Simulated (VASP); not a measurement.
Runs of VASP 6.6.1 on Cu5C2. The cell holds a slab with vacuum, 7 atoms: a = 2.556 Å, b = 2.556 Å, c = 24.748 Å, α = 90.00°, β = 90.00°, γ = 120.00°. The cell was built by a generator and needn't be a form met in nature.

```csv
level,gap on the mesh (eV),largest force (eV/Å)
vdW-DF2,none,(a)
rev-vdW-DF2,none,0.10
optB88-vdW,none,(b)
vdW-DF,none,0.30
optB86b-vdW,none,0.12
```

Alike in all rows: task single point; potentials or basis VASP PAW PBE potentials, release 64 (Cu, C); no spin polarisation; cell as given; k mesh 12 × 12 × 1; cutoff (eV) 520; smearing fermi-dirac 0.05 eV.

Task: Estimate the missing entries.

Result: (a) 0.48; (b) 0.03.

Caveats: the PAW data sets were made with another functional, which shifts forces and pressure a little.

A gap of «none» marks a metal or a gap under the smearing width.

Time and hardware: 5 timed runs behind this (inputs of 7 atoms) needed 8.7 to 10 min of wall time each (median 9.4 min), on one MPI rank of Intel Xeon Platinum 8259CL (Skylake/Cascade Lake). The hosts were shared, so the times are rough.
